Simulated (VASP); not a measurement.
KMg5S5O2 (an interface model): single point with PBE

The system is KMg5S5O2 (an interface model).

```
Mg S O K
1.0
     3.88116    0.01008    0.00525
     0.01008    3.88362    0.00732
     0.02219    0.03093   16.42570
Mg S O K
5 5 2 1
Direct
  0.04850 0.82490 0.06454
  0.56618 0.35182 0.21565
  0.07000 0.84163 0.36093
  0.57887 0.34040 0.51034
  0.06139 0.84124 0.65381
  0.55536 0.35195 0.07388
  0.08405 0.82235 0.21543
  0.56626 0.34090 0.35565
  0.08297 0.81893 0.51320
  0.57285 0.31652 0.65107
  0.16075 0.00737 0.91161
  0.14094 0.01344 0.82702
  0.67919 0.52279 0.87532
```

The cell was built by a generator and needn't be a form met in nature.

```yaml
Program: VASP 6.6.1
Task: single point
Functional: PBE
Potentials_or_basis: VASP PAW PBE potentials, release 64 (Mg, S, O, K_sv)
Cutoff: 520 eV
k_mesh: 4 × 4 × 1
Occupations: gaussian, width 0.1 eV
Spin: no spin polarisation
Dipole_correction: no
Further_INCAR_settings: ALGO = Normal; EDIFF = 1e-06; NBANDS = 42
```

```yaml
Pressure: -0.3 GPa
Largest_force: 1.778 eV/Å
Band_gap_on_the_k_mesh: none (metal or under the smearing width)
```

Forces in eV/Å, atoms in the order of the input:
```
Mg   0.097  0.207  0.162
Mg   0.083 -0.072 -0.305
Mg  -0.025  0.028  0.289
Mg   0.010 -0.008 -0.880
Mg   0.037  0.069  0.794
S    0.220 -0.058 -1.693
S   -0.220  0.286 -0.362
S    0.119 -0.165  1.626
S   -0.061  0.054 -1.437
S    0.050  0.081  1.775
O   -0.006 -0.055 -0.014
O    0.025 -0.106  0.313
K   -0.328 -0.260 -0.268
```

Stress tensor (GPa, compression positive):
```
-3.83 -0.18 -0.08
-0.18 -4.18  0.49
-0.08  0.49  7.11
```

Levels at points of the mesh, in eV from the Fermi level:
```
           k point  band 26  band 27  band 28  band 29  band 30  band 31  band 32  band 33  band 34  band 35
(0.00, 0.00, 0.00)    -0.45    -0.41    -0.06    -0.04     0.01     0.02     2.66     2.84     3.22     4.28
(0.50, 0.00, 0.00)    -0.79    -0.77    -0.69    -0.66    -0.04     0.05     3.63     4.32     4.45     4.90
(0.00, 0.50, 0.00)    -0.81    -0.75    -0.67    -0.65    -0.11     0.04     3.71     4.18     4.51     4.90
(0.50, 0.50, 0.00)    -1.66    -1.50    -1.22    -1.21    -0.40    -0.32     2.56     2.73     3.81     4.43
```

Wall time 3.1 min on 1 thread of Intel(R) Xeon(R) Platinum 8259CL CPU @ 2.50GHz (Skylake/Cascade Lake), on a shared host, peak memory 0.38 GiB.

Caveat: the k mesh is coarse (spacing up to 0.40 Å⁻¹), so the values aren't converged; an odd number of electrons without spin polarisation forces a metal; a magnetic or distorted state may lie lower.
